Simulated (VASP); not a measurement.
# TePbSe in VASP: single point with HSE06

Aim: the single point of TePbSe with HSE06.

All numbers are computed with VASP 6.6.1; they aren't measurements. Logs are shortened: lines on timing, memory, paths and dates and some standing lists are left out, and cuts for length are marked.

## (1) The cell of the first run

The cell holds a slab with vacuum, 3 atoms: a = 3.879 Å, b = 3.879 Å, c = 22.004 Å, α = 90.00°, β = 90.00°, γ = 120.00°.

## (2) Single point, HSE06

Contents of POSCAR:

```
TePbSe
1.0
    3.8788864731      0.0000000000      0.0000000000
   -1.9394432365      3.3592142241      0.0000000000
    0.0000000000      0.0000000000     22.0037268578
Te Pb Se
1 1 1
Direct
    0.6666666667      0.3333333333      0.4090216198
    0.0000000000      0.0000000000      0.5146748763
    0.3333333333      0.6666666667      0.5909783802
```

Contents of INCAR.step1:

```
SYSTEM = TePbSe
PREC     = Accurate       ! precision mode
ENCUT    = 520            ! plane-wave cutoff, eV
EDIFF    = 1E-5           ! SCF threshold, eV
ISMEAR   = -1             ! smearing method
SIGMA    = 0.05           ! smearing width, eV
LREAL    = .False.        ! projectors in reciprocal space
LASPH    = .True.         ! aspherical terms in the spheres
NELM     = 60             ! most SCF steps
ALGO     = Normal         ! electronic algorithm
ISIF     = 2              ! what is computed and relaxed
LWAVE    = .True.         ! write WAVECAR
LCHARG   = .False.        ! write CHGCAR
LDIPOL   = .True.       
IDIPOL   = 3            
DIPOL    = 0.5 0.5 0.505
NBANDS   = 20             ! bands
GGA      = PE             ! functional
EFIELD   = 0.1          
LUSENCCL = .False.
```

Contents of INCAR.step2:

```
SYSTEM = TePbSe
PREC     = Accurate       ! precision mode
ENCUT    = 520            ! plane-wave cutoff, eV
EDIFF    = 1E-7           ! SCF threshold, eV
ISMEAR   = -1             ! smearing method
SIGMA    = 0.05           ! smearing width, eV
LREAL    = .False.        ! projectors in reciprocal space
LASPH    = .True.         ! aspherical terms in the spheres
NELM     = 60             ! most SCF steps
ALGO     = Normal         ! electronic algorithm
ISIF     = 2              ! what is computed and relaxed
LWAVE    = .False.        ! write WAVECAR
LCHARG   = .False.        ! write CHGCAR
LDIPOL   = .True.       
IDIPOL   = 3            
DIPOL    = 0.5 0.5 0.505
GGA      = PE             ! functional
LHFCALC  = .True.         ! exact exchange
HFSCREEN = 0.2079         ! screening, 1/A
PRECFOCK = Normal       
NBANDS   = 20             ! bands
ISTART   = 1            
EFIELD   = 0.1          
LUSENCCL = .False.
```

Contents of KPOINTS:

```
regular mesh
0
Gamma
  6 6 1
  0 0 0
```

Potentials or basis: VASP PAW PBE potentials, release 64 (Te, Pb_d, Se).

Launch:

```sh
$ cat potpaw_PBE.64/Te/POTCAR potpaw_PBE.64/Pb_d/POTCAR potpaw_PBE.64/Se/POTCAR > POTCAR
$ cp INCAR.step1 INCAR
$ mpirun -np 1 vasp_std > vasp.out
$ cp INCAR.step2 INCAR
$ mpirun -np 1 vasp_std > vasp.out
```

OUTCAR:

```text
SYSTEM = TePbSe
   PREC = Accurate
   ENCUT = 520
   EDIFF = 1E-7
   ISMEAR = -1
   LREAL = .False.
   LASPH = .True.
   NELM = 60
   ISIF = 2
   GGA = PE
   LHFCALC = .True.
   HFSCREEN = 0.2079
   PRECFOCK = Normal
   ISTART = 1

 ion  position               nearest neighbor table
   1  0.667  0.333  0.409-   2 3.23   2 3.23   2 3.23
   2  0.000  0.000  0.515-   3 2.80   3 2.80   3 2.80   1 3.23   1 3.23   1 3.23
   3  0.333  0.667  0.591-   2 2.80   2 2.80   2 2.80

  LATTYP: Found a hexagonal cell.
 ALAT       =     3.8788864731
 C/A-ratio  =     5.6726916373

  Lattice vectors:

 A1 = (   3.8788864731,   0.0000000000,   0.0000000000)
 A2 = (  -1.9394432365,   3.3592142241,   0.0000000000)
 A3 = (   0.0000000000,   0.0000000000,  22.0037268578)

Analysis of symmetry for initial positions (statically):
=====================================================================
 Subroutine PRICEL returns:
 Original cell was already a primitive cell.

 Routine SETGRP: Setting up the symmetry group for a
 hexagonal supercell.

 Subroutine GETGRP returns: Found  6 space group operations
 (whereof  6 operations were pure point group operations)
 out of a pool of 24 trial point group operations.

The static configuration has the point symmetry C_3v.

Analysis of symmetry for dynamics (positions and initial velocities):
=====================================================================
 An external electric field (EFIELD) may reduce the allowed symmetry operations
 Subroutine PRICEL returns:
 Original cell was already a primitive cell.

 Routine SETGRP: Setting up the symmetry group for a
 hexagonal supercell.

 Subroutine GETGRP returns: Found  6 space group operations
 (whereof  6 operations were pure point group operations)
 out of a pool of 24 trial point group operations.

The dynamic configuration has the point symmetry C_3v.

 Subroutine INISYM returns: Found  6 space group operations
 (whereof  6 operations are pure point group operations),
 and found     1 'primitive' translations

----------------------------------------------------------------------------------------

                                     Primitive cell

  volume of cell :     286.7088

  direct lattice vectors                    reciprocal lattice vectors
     3.878886473  0.000000000  0.000000000     0.257805947  0.148844333 -0.000000000
    -1.939443237  3.359214224  0.000000000     0.000000000  0.297688666  0.000000000
     0.000000000  0.000000000 22.003726858     0.000000000 -0.000000000  0.045446847

  length of vectors
     3.878886473  3.878886473 22.003726858     0.297688666  0.297688666  0.045446847

  position of ions in fractional coordinates (direct lattice)
     0.666666667  0.333333333  0.409021620
     0.000000000  0.000000000  0.514674876
     0.333333333  0.666666667  0.590978380

  ion indices of the primitive-cell ions
   primitive index   ion index
                 1           1
                 2           2
                 3           3

----------------------------------------------------------------------------------------

 KPOINTS: regular mesh

Automatic generation of k-mesh.
 Grid dimensions read from file:
 generate k-points for:    6    6    1

 Generating k-lattice:

  Cartesian coordinates                     Fractional coordinates (reciprocal lattice)
     0.042967658  0.024807389 -0.000000000     0.166666667  0.000000000  0.000000000
     0.000000000  0.049614778  0.000000000     0.000000000  0.166666667  0.000000000
     0.000000000 -0.000000000  0.045446847     0.000000000  0.000000000  1.000000000

  Length of vectors
     0.049614778  0.049614778  0.045446847

  Shift w.r.t. Gamma in fractional coordinates (k-lattice)
     0.000000000  0.000000000  0.000000000

 Subroutine IBZKPT returns following result:
 ===========================================

 Found      7 irreducible k-points:

 Following reciprocal coordinates:
            Coordinates               Weight
  0.000000  0.000000  0.000000      1.000000
  0.166667  0.000000  0.000000      6.000000
  0.333333  0.000000  0.000000      6.000000
  0.500000  0.000000  0.000000      3.000000
  0.166667  0.166667  0.000000      6.000000
  0.333333  0.166667  0.000000     12.000000
  0.333333  0.333333  0.000000      2.000000
   k-points           NKPTS =      7   k-points in BZ     NKDIM =     36   number of bands    NBANDS=     20
   number of dos      NEDOS =    301   number of ions     NIONS =      3
   total plane-waves  NPLWV = 151200
   dimension x,y,z NGX =    30 NGY =   30 NGZ =  168
   dimension x,y,z NGXF=    60 NGYF=   60 NGZF=  336
   ions per type =               1   1   1
   NGX,Y,Z   is equivalent  to a cutoff of  12.86, 12.86, 12.69 a.u.
   NGXF,Y,Z  is equivalent  to a cutoff of  25.72, 25.72, 25.39 a.u.
 SYSTEM =  TePbSe
   PREC   = accura    normal or accurate (medium, high low for compatibility)
   ISTART =      1    job   : 0-new  1-cont  2-samecut
   ICHARG =      0    charge: 1-file 2-atom 10-const
   ISPIN  =      1    spin polarized calculation?
   LNONCOLLINEAR =      F non collinear calculations
   LSORBIT =      F    spin-orbit coupling
   LASPH  =      T    aspherical Exc in radial PAW
   ENCUT  =  520.0 eV  38.22 Ry    6.18 a.u.   7.21  7.21 40.91*2*pi/ulx,y,z
   NELM   =     60;   NELMIN=  2; NELMDL=  0     # of ELM steps
   EDIFF  = 0.1E-06   stopping-criterion for ELM
   LREAL  =      F    real-space projection
   EDIFFG = 0.1E-05   stopping-criterion for IOM
   NSW    =      0    number of steps for IOM
   IBRION =     -1    ionic relax: 0-MD 1-quasi-New 2-CG
   NFREE  =      0    steps in history (QN), initial steepest desc. (CG)
   ISIF   =      2    stress and relaxation
   ISYM   =      3    0-nonsym 1-usesym 2-fastsym
   POTIM  = 0.5000    time-step for ionic-motion
   TEBEG  =    0.0;   TEEND  =   0.0 temperature during run
   PSTRESS=    0.0 pullay stress
   NELECT =      26.0000    total number of electrons
   NUPDOWN=      -1.0000    fix difference up-down
   EMIN   =  10.00;   EMAX   =-10.00  energy-range for DOS
   EFERMI =   0.00;   METHOD = LEGACY
   ISMEAR =    -1;   SIGMA  =   0.05  broadening in eV -4-tet -1-fermi 0-gaus
   EFERMI_NEDOS =   21; number of points for ismear=-14 and -15
   IALGO  =     38    algorithm
   IMIX   =      1    mixing-type and parameters
     AMIX     =   0.40;   BMIX     =  1.00
     AMIX_MAG =   1.60;   BMIX_MAG =  1.00
  volume/ion in A,a.u.               =      95.57       644.94
  Fermi-wavevector in a.u.,A,eV,Ry     =   0.735505  1.389903  7.360310  0.540968
  Thomas-Fermi vector in A             =   1.828718
   LORBIT       =      0    0 simple, 1 ext, 2 COOP (PROOUT), +10 PAW based schemes
   GGA     = PE    functional components
   LHFCALC =     T    Hartree Fock is set to
   PRECFOCK=normal    Normal, Fast or Accurate (Low or Medium for compatibility)
   ENCUT4O =  -1.0   cutoff for four orbital integrals eV
   NKREDX  =     1    reduce k-point grid by
   NKREDY  =     1    reduce k-point grid by
   NKREDZ  =     1    reduce k-point grid by
   AEXX    =    0.2500 exact exchange contribution
   HFSCREEN=    0.2079 screening length (either q_TF or 0.3 A-1)
   HFSCREENC=   0.2079 screening length for correlation (either q_TF or 0.3 A-1)
   ENCUTFOCK=  -1.0 apply spherical cutoff to Coloumb kernel
   IVDW    =     0    specifies the selected vdW correction
   LEPSILON=     F    determine dielectric tensor
   LRPA    =     F    only Hartree local field effects (RPA)
 non-spin polarized calculation
  energy-cutoff  :      520.00
  volume of cell :      286.71
 maximum number of plane-waves:      7767
 NGX is ok and might be reduce to    30
  NGX = 24; NGY = 24; NGZ =126

 number of electron      25.9999996 magnetization

 dipolmoment           0.000000      0.000000      0.074153 electrons x Angstroem

 Free energy of the ion-electron system (eV)
  ---------------------------------------------------
  ext. energy  EPLUGINS =         0.00000000
  ---------------------------------------------------
  free energy    TOTEN  =       -12.14745541 eV

  energy without entropy =      -12.11433061  energy(sigma->0) =      -12.13089301

 E-fermi :  -2.3849     XC(G=0):  -2.9190

 val. band max:       -2.4816784363   @ k =   0.3333   0.0000   0.0000
 cond. band min:      -2.3360098380   @ k =   0.3333   0.1667   0.0000
 fundamental gap:      0.1456685983
 Fermi energy:        -2.3848709582

 k-point     1 :       0.0000    0.0000    0.0000
  band No.  band energies     occupation
      1     -20.7928      2.00000
      2     -20.7928      2.00000
      3     -20.7291      2.00000
      4     -20.6920      2.00000
      5     -20.6920      2.00000
      6     -17.1973      2.00000
[... 12 lines left out ...]
     19       3.0973      0.00000
     20       3.6987      0.00000

 k-point     2 :       0.1667    0.0000    0.0000
  band No.  band energies     occupation
      1     -20.8236      2.00000
      2     -20.7698      2.00000
      3     -20.7188      2.00000
      4     -20.7060      2.00000
      5     -20.6922      2.00000
      6     -16.9064      2.00000
[... 12 lines left out ...]
     19       3.5005      0.00000
     20       4.1526      0.00000

 k-point     3 :       0.3333    0.0000    0.0000
  band No.  band energies     occupation
      1     -20.8948      2.00000
      2     -20.7473      2.00000
      3     -20.7407      2.00000
      4     -20.6748      2.00000
      5     -20.6702      2.00000
      6     -16.1962      2.00000
[... 12 lines left out ...]
     19       4.1520      0.00000
     20       4.4670      0.00000

 k-point     4 :       0.5000    0.0000    0.0000
  band No.  band energies     occupation
      1     -20.9312      2.00000
      2     -20.7598      2.00000
      3     -20.7375      2.00000
      4     -20.6543      2.00000
      5     -20.6513      2.00000
      6     -15.7304      2.00000
[... 12 lines left out ...]
     19       5.3262      0.00000
     20       5.5665      0.00000

 k-point     5 :       0.1667    0.1667    0.0000
  band No.  band energies     occupation
      1     -20.8642      2.00000
      2     -20.7584      2.00000
      3     -20.7299      2.00000
      4     -20.7015      2.00000
      5     -20.6706      2.00000
      6     -16.3981      2.00000
[... 12 lines left out ...]
     19       4.1100      0.00000
     20       4.7662      0.00000

 k-point     6 :       0.3333    0.1667    0.0000
  band No.  band energies     occupation
      1     -20.9046      2.00000
      2     -20.7603      2.00000
      3     -20.7397      2.00000
      4     -20.6795      2.00000
      5     -20.6520      2.00000
      6     -15.7517      2.00000
[... 12 lines left out ...]
     19       5.0799      0.00000
     20       5.4732      0.00000

 k-point     7 :       0.3333    0.3333    0.0000
  band No.  band energies     occupation
      1     -20.8893      2.00000
      2     -20.7885      2.00000
      3     -20.7035      2.00000
      4     -20.7026      2.00000
      5     -20.6569      2.00000
      6     -15.5081      2.00000
[... 12 lines left out ...]
     19       6.2037      0.00000
     20       6.4265      0.00000

------------------------ aborting loop because EDIFF is reached ----------------------------------------

 vacuum level on the upper side and lower side of the slab       (xc-potential included)        -0.570         0.573

  FORCE on cell =-STRESS in cart. coord.  units (eV):
  Direction    XX          YY          ZZ          XY          YZ          ZX
  --------------------------------------------------------------------------------------
  -------------------------------------------------------------------------------------
  Total       -0.0916616     -0.0916616     -1.0805428     -0.0000000      0.0000000     -0.0000000
  in kB       -0.5122207     -0.5122207     -6.0382562     -0.0000000      0.0000000     -0.0000000
  external PRESSURE =      -2.3542326 kB  Pullay stress =       0.0000000 kB

 VOLUME and BASIS-vectors are now :
 -----------------------------------------------------------------------------
  energy-cutoff  :      520.00
  volume of cell :      286.71
      direct lattice vectors                 reciprocal lattice vectors
     3.878886473  0.000000000  0.000000000     0.257805947  0.148844333 -0.000000000
    -1.939443237  3.359214224  0.000000000     0.000000000  0.297688666  0.000000000
     0.000000000  0.000000000 22.003726858     0.000000000 -0.000000000  0.045446847

 POSITION                                       TOTAL-FORCE (eV/Angst)
 -----------------------------------------------------------------------------------
      1.93944      1.11974      9.00000        -0.000000      0.000000      0.211058
      0.00000      0.00000     11.32477        -0.000000     -0.000000      0.124173
     -0.00000      2.23948     13.00373         0.000000     -0.000000     -0.335231
 -----------------------------------------------------------------------------------
    total drift:                                0.000000      0.000000     -0.000099

  FREE ENERGIE OF THE ION-ELECTRON SYSTEM (eV)
  ---------------------------------------------------
  free  energy   TOTEN  =       -12.1474554118 eV

  energy  without entropy=      -12.1143306093  energy(sigma->0) =      -12.13089301

 vacuum level on the upper side and lower side of the slab         2.669         3.787
```

It took 17 min on 1 × NVIDIA H100 80GB with 1 thread of AMD EPYC 7R13 (Zen 3), shared host; peak memory 1.4 GiB.

What came out:

- Free energy: -12.1475 eV
- Largest force: 0.335 eV/Å
- Band gap on the k mesh: zero (bands 13 and 14 overlap by 1.49 eV)

Forces on the atoms (eV/Å):
```
Te   0.000  0.000  0.211
Pb   0.000  0.000  0.124
Se   0.000  0.000 -0.335
```

Levels at points of the mesh, in eV from the Fermi level:
| k point | band 9 | band 10 | band 11 | band 12 | band 13 | band 14 | band 15 | band 16 | band 17 | band 18 |
| --- | --- | --- | --- | --- | --- | --- | --- | --- | --- | --- |
| (0.00, 0.00, 0.00) | -2.60 | -0.71 | -0.71 | 0.49 | 1.11 | 1.11 | 3.86 | 5.21 | 5.21 | 5.31 |
| (0.50, 0.00, 0.00) | -4.77 | -3.20 | -2.03 | -1.97 | -0.52 | -0.15 | 3.46 | 4.12 | 5.24 | 5.42 |

Caveat: the PAW data sets were made with another functional, which shifts forces and pressure a little; spin-orbit coupling is left out, which moves the levels of the heavy elements.
